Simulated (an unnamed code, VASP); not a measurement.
# Cross-check of ZrS2 (1T-ZrS2 3 layers, AB) between VASP and the unnamed code

One calculation is typed for both programs; each brings its own data sets. How far apart do they land? The structure shown is the start of the unnamed-code relaxation below; VASP solves that cell, so the two are compared at the walk's first step.

Main program and level: unnamed code; plane waves, with VASP 6.6.1 beside it; PBE with D3(BJ).

## 1. The starting structure

The cell holds 9 atoms: 6 S and 3 Zr. Its edges and angles: a = 3.680 Å, b = 3.680 Å, c = 61.952 Å, α = 90.0°, β = 90.0°, γ = 120.0°. Vacuum lies along c.

## 2. The unnamed code: relaxation, PBE with D3(BJ)

The unnamed code runs on its default PAW (the set named soft_2) files.

The two programs are compared at the cell with which this relaxation starts, whose forces are those of its first step.

Contents of input.yaml:

```yaml
crystal:
  lattice:
    - [3.68, 0.0, 0.0]
    - [-1.84, 3.1869734859, 0.0]
    - [0.0, 0.0, 61.9524123884]
  atoms:
    - { symbol: S, position: [0.6666666667, 0.3333333333, 0.3752880494] }
    - { symbol: Zr, position: [0.0, 0.0, 0.4007172781] }
    - { symbol: S, position: [0.3333333333, 0.6666666667, 0.4261465068] }
    - { symbol: S, position: [0.0, 0.0, 0.4745707713] }
    - { symbol: Zr, position: [0.3333333333, 0.6666666667, 0.5] }
    - { symbol: S, position: [0.6666666667, 0.3333333333, 0.5254292287] }
    - { symbol: S, position: [0.6666666667, 0.3333333333, 0.5738534932] }
    - { symbol: Zr, position: [0.0, 0.0, 0.5992827219] }
    - { symbol: S, position: [0.3333333333, 0.6666666667, 0.6247119506] }
  periodic: [true, true, false]
kpoints:
  mp_grid: { grid: [12, 12, 1] }
hamiltonian:
  xc: pbe
  dispersion: d3bj
scf:
  occupations: { method: fermi_dirac, width: 0.05 }
  convergence: { dr2_threshold: 1.0e-09 }
relax:
  f_tol: 0.004
  max_steps: 90
  cell: {}
output:
  write_potential: true
  write_density: true
  volumetric_format: npy
```

Command:

```console
> dft run input.yaml --threads 4 --pin off --max-ram 8192MiB --backend cpu --events-out ev --progress --plain --runs-dir out
```

Numbers of over 12 decimals in the logs are rounded to 6 here.

What it wrote:

```text
Warning: relax.cell: scf.convergence.dr2_threshold = 1e-9 eV is looser than the 1.38926344052e-10 eV advised for a relaxation that steers and ends on the stress (1e-10 eV for each atom of the cell: 9, times the square of relax.cell.stress_2d_tol = 0.05 N/m over 25.5 Å (the atoms' height at the walk's start and 5 Å past either face), 1.964e-2 GPa, over a crystal's default 0.05). What an SCF threshold leaves in a stress goes as its square root, and in the free energy as the threshold itself, and one threshold admits the most on a small cell: [figures from the program's tests cut] Set scf.convergence.dr2_threshold to 1.38926344052e-10 eV or tighter. [rest of the remark cut]
Engine: dft, aarch64-unknown-linux-gnu
Pseudopotentials: kind: paw
Pseudopotential: S, paw, valence charge 6, recommended cutoff 420 eV (normal), S.paw
Pseudopotential: Zr, paw, valence charge 12, recommended cutoff 420 eV (normal), Zr.paw
Functional definition: PBE
  parameter kappa = 0.804
  parameter beta = 0.066725
  exchange = pbe_x(kappa = kappa, mu = beta*pi^2/3)
  correlation = pbe_c(beta = beta)
Crystal: 9 atoms, lattice volume = 726.582 Å³
Basis set: ecut = 420 eV, 14175 PW (Γ), exchange–correlation on 50×50×864 points (8 copies of the dense FFT grid, shifted against one another)
Bands: 45, of which v1, the nominal top of the filled ones, is band 36 counted from 1 (35 counted from 0)
Symmetry: 6 space group operations
Space group: P3m1 (ITA 156), of the structure as read, at distance tolerance 9.0e-5 Å
k-points: 19 of 144 (time reversal used)
Non-local potential: S, projectors of the file, l = 0: 2, l = 1: 2, l = 2: 2
Non-local potential: Zr, projectors of the file, l = 0: 3, l = 1: 2, l = 2: 2, l = 3: 2
PAW form: soft (Blöchl's): semilocal exchange-correlation on the pseudo side does not see the compensation charge
PAW one-centre angular grid: S, 110 points (default); XC on 64 Gauss nodes
PAW one-centre angular grid: Zr, 590 points (default); XC on 64 Gauss nodes
Initial density: superposition of atomic densities (neutral atoms: chi_scale 0, normalization atom), corrected by the library's trained network
Initial wavefunctions: pseudopotential atomic-orbital guess
Functional: x = pbe(κ = 0.804, μ = 0.219515), c = pbe(β = 0.066725)
SCF iter   1: F=—  HF=-17979.941708 eV  |F-HF|=—  |Δ(HF+E_count)|=         —  Δρ=6.46e-4  dr2=8.12e-3  ethr=1.77e-3  ⟨swp⟩=10.0  Hψ=5015  notcnv=0  defer=4
preconditioner: auto → Resta (q_TF=auto, 1.856 Å⁻¹)  ε∞=2.9  [insulator: Δε(μ)=0.600 eV  Ē_g=6.918 eV  σ=0.050 eV  W_gap=0.99  n_scr=36 (ndim 8)  ℏωp=9.5 eV  f_vac=0.693  D(μ)=0.01/eV (n_scr^D=0)  ε∞_Penn≈2.9  vacuum switching on, ρ_ref=3.5e-3 e/Å³]
SCF iter   2: F=—  HF=-17979.941358 eV  |F-HF|=—  |Δ(HF+E_count)|=   3.50e-4  Δρ=4.43e-4  dr2=6.13e-3  ethr=1.13e-5  ⟨swp⟩=3.6  Hψ=2266  notcnv=0  defer=29
SCF iter   3: F=—  HF=-17979.941316 eV  |F-HF|=—  |Δ(HF+E_count)|=   4.17e-5  Δρ=2.55e-4  dr2=1.59e-3  ethr=8.52e-6  ⟨swp⟩=2.1  Hψ=1076  notcnv=0  defer=29
SCF iter   4: F=—  HF=-17979.941838 eV  |F-HF|=—  |Δ(HF+E_count)|=   5.22e-4  Δρ=1.36e-4  dr2=4.75e-4  ethr=2.21e-6  ⟨swp⟩=2.8  Hψ=1349  notcnv=0  defer=29
SCF iter   5: F=—  HF=-17979.942085 eV  |F-HF|=—  |Δ(HF+E_count)|=   2.47e-4  Δρ=4.78e-5  dr2=4.62e-5  ethr=6.60e-7  ⟨swp⟩=2.7  Hψ=1406  notcnv=0  defer=29
SCF iter   6: F=—  HF=-17979.942348 eV  |F-HF|=—  |Δ(HF+E_count)|=   2.64e-4  Δρ=2.60e-5  dr2=1.90e-5  ethr=6.42e-8  ⟨swp⟩=2.9  Hψ=1504  notcnv=0  defer=29
SCF iter   7: F=—  HF=-17979.942349 eV  |F-HF|=—  |Δ(HF+E_count)|=   1.17e-6  Δρ=1.23e-5  dr2=1.46e-6  ethr=2.65e-8  ⟨swp⟩=2.6  Hψ=1320  notcnv=0  defer=29
SCF iter   8: F=—  HF=-17979.942627 eV  |F-HF|=—  |Δ(HF+E_count)|=   2.78e-4  Δρ=4.71e-6  dr2=5.07e-7  ethr=2.02e-9  ⟨swp⟩=2.7  Hψ=1622  notcnv=0  defer=29
SCF iter   9: F=—  HF=-17979.942627 eV  |F-HF|=—  |Δ(HF+E_count)|=   3.21e-7  Δρ=2.58e-6  dr2=2.92e-7  ethr=7.05e-10  ⟨swp⟩=2.7  Hψ=1362  notcnv=0  defer=29
SCF iter  10: F=—  HF=-17979.942627 eV  |F-HF|=—  |Δ(HF+E_count)|=   3.52e-8  Δρ=8.15e-7  dr2=3.84e-9  ethr=4.05e-10  ⟨swp⟩=2.5  Hψ=1186  notcnv=0  defer=29
SCF iter  11: F=—  HF=-17979.942627 eV  |F-HF|=—  |Δ(HF+E_count)|=   1.85e-8  Δρ=3.28e-7  dr2=1.19e-9  ethr=1.39e-12  ⟨swp⟩=12.2  Hψ=7318  notcnv=0
SCF iter  12: F=-17979.942627 eV  HF=-17979.942627 eV  |F-HF|=1.46e-9  |Δ(HF+E_count)|=   8.63e-9  Δρ=1.93e-7  dr2=8.52e-10  ethr=1.39e-12  ⟨swp⟩=10.0  Hψ=5627  notcnv=0
[...]
SCF 6 converged in 10 iterations: F = -17980.573933 eV  dr2 = 9.45e-11
relax step   6: F+E_penalty+E_count = -17980.57393318 eV  Δ(F+E_penalty+E_count) = -3.134e-5 eV  max|allowed force component| = 9.013e-3 eV/Å  Δτ_max = 0.0073 Å  P = +0.028 N/m  Ω = 712.127 Å³  energy of the carried Pulay correction = +3.483e-4 eV  fix = [c, alpha, beta]  reactions: c +0.000 N/m  (10 SCF iters, accepted)
[...]
relax step   7: F+E_penalty+E_count = -17980.57394457 eV  Δ(F+E_penalty+E_count) = -1.139e-5 eV  max|allowed force component| = 1.622e-4 eV/Å  Δτ_max = 0.0027 Å  P = -0.000 N/m  Ω = 712.121 Å³  energy of the carried Pulay correction = +3.484e-4 eV  fix = [c, alpha, beta]  reactions: c -0.000 N/m  (8 SCF iters, accepted)
[...]
relax step   8: F+E_penalty+E_count = -17980.57355165 eV  Δ(F+E_penalty+E_count) = +3.929e-4 eV  max|allowed force component| = 2.162e-4 eV/Å  Δτ_max = 0.0000 Å  P = +0.002 N/m  Ω = 712.121 Å³  fix = [c, alpha, beta]  reactions: c +0.000 N/m  stress off target by 2.19e-3 N/m on what of the cell is left free  SCF on the basis re-selected at this cell (its energy is not comparable with the rows above)  (5 SCF iters)
basis re-selected at this cell: Δ(F+E_penalty+E_count) = +3.929e-4 eV, ΔP = +0.002 N/m vs the last step (what re-selecting the basis moved, of the pressure what is left beyond the Pulay correction that the steps carried, after the strain that the cell walked since its last selection, with what the two solves' SCF thresholds leave and, on support functions, any second-order correction that the steps lacked; it is no m [...]
SCF converged after 5 iterations
Free energy (F): -17980.573552 eV
Harris-Foulkes:  -17980.573552 eV  (|F-HF|=4.66e-10)
Internal energy: -17980.573540 eV  (E = F + TS)
E sigma→0 (E₀):  -17980.573546 eV
Entropy (-TS):   -0.000012 eV (-0.001 meV/atom)
Fermi energy:    -5.922439 eV
--- Per-component energies (eV) ---
  E_band       = -1457.260086
  E_kinetic    = 1641.576417
  E_local      = -396510.666444  (includes V_loc(G=0)·N_el)
  E_nonlocal   = 403.923662
  E_hartree    = 197188.552232
  E_xc         = -1071.112878
  E_vxc        = -1101.526816  (∫ρ·V_xc dr)
  E_paw        = -12461.565465  (= ΣΔE_a)
  E_vpaw       = -267.674361  (= ΣTr[D̂ρ^β])
  E_aug_tail   = 0.000081  (compensation charges beyond the density's cutoff)
  E_ewald      = 192831.470824
  E_disp       = -2.751968  (pairwise vdW)
  E_smearing   = -0.000012  (= −TS)
  E_closure    = 0.000000  (closes the sum)
  Σ components = -17980.573552   (vs F -17980.573552, Δ=0.00e0)
--- Forces (eV/Å), atoms counted from 1 ---
  atom   1  S      0.00000000    -0.00000000    -0.00019945
  atom   2  Zr     0.00000000     0.00000000    -0.00013508
  atom   3  S      0.00000000     0.00000000     0.00003573
  atom   4  S      0.00000000    -0.00000000    -0.00009643
  atom   5  Zr    -0.00000000    -0.00000000    -0.00006252
  atom   6  S      0.00000000     0.00000000     0.00021647
  atom   7  S      0.00000000    -0.00000000    -0.00005572
  atom   8  Zr     0.00000000    -0.00000000     0.00017007
  atom   9  S      0.00000000     0.00000000     0.00012925
  max |Σ_I F_I| component: 2.33e-6 eV/Å
--- 2D stress c σ (N/m, compression-positive) ---
        0.002185      -0.000000       0.000000
        0.000000       0.002185       0.000000
        0.000000       0.000000       0.000000
  P = ½ c Tr σ = 0.0022 N/m
--- Band table (eV; the first three rows and the last of 19) ---
  k-point 0: bands = [... 32 lower, -6.4251, -6.4251, -6.3811, -6.3811, -4.7437, -4.7437, -4.7334, -4.7334, ... 5 higher]
  k-point 1: bands = [... 32 lower, -6.7000, -6.6313, -6.5850, -6.5261, -4.6871, -4.6653, -4.6398, -4.5025, ... 5 higher]
  k-point 2: bands = [... 32 lower, -7.0006, -6.9512, -6.8334, -6.4509, -4.7956, -4.7326, -4.6673, -4.0219, ... 5 higher]
  k-point 18: bands = [... 32 lower, -8.0233, -7.8214, -7.8199, -7.8045, -3.9870, -3.9713, -3.9610, -3.4030, ... 5 higher]
  the weakly bound empty levels are not read free of the cell's end (no_gap_told)
--- Relaxed structure (7 steps of the walk, 7 accepted, 1 SCFs on fresh bases) ---
  F+E_penalty+E_count = -17980.57355165 eV   max|allowed force component| = 2.162e-4 eV/Å   (the final SCF, on the basis selected at the relaxed cell)
  cell:  # Å, volume = 712.1210 Å³
    - [3.643195, -1.3620458675406554e-18, 0]
    - [-1.821598, 3.155100, 0]
    - [0, 0, 61.9524123884]
  atoms:
    - { symbol: S, position: [0.666667, 0.333333, 0.379476] }
    - { symbol: Zr, position: [4.362892438367036e-18, 0, 0.403052] }
    - { symbol: S, position: [0.333333, 0.666667, 0.426558] }
    - { symbol: S, position: [-1.5609349581958388e-19, 0, 0.474487] }
    - { symbol: Zr, position: [0.333333, 0.666667, 0.497996] }
    - { symbol: S, position: [0.666667, 0.333333, 0.521483] }
    - { symbol: S, position: [0.666667, 0.333333, 0.575454] }
    - { symbol: Zr, position: [-6.1752556017153445e-19, 0, 0.598952] }
    - { symbol: S, position: [0.333333, 0.666667, 0.622543] }
```

Run time: 2.7 min. Hardware: 4 threads of Arm Neoverse V1, shared host; peak memory 1.4 GiB.

(Part 1 of 2 ends here.)

[Lines on the potential files, build, host, timing and source positions are cut from VASP's logs without a mark.]

[Logs are printed without paths, hosts, clocks, repeated set-up lines and the standing remarks that a program may print on its own settings, such as how far it seeks lower states.]

[Hosts, paths, dates, database ids (printed as entryN), source tags and the programs' standing remarks are cut or masked in the printed files.]

[VASP runs that did not converge can be left out without a line of their own.]
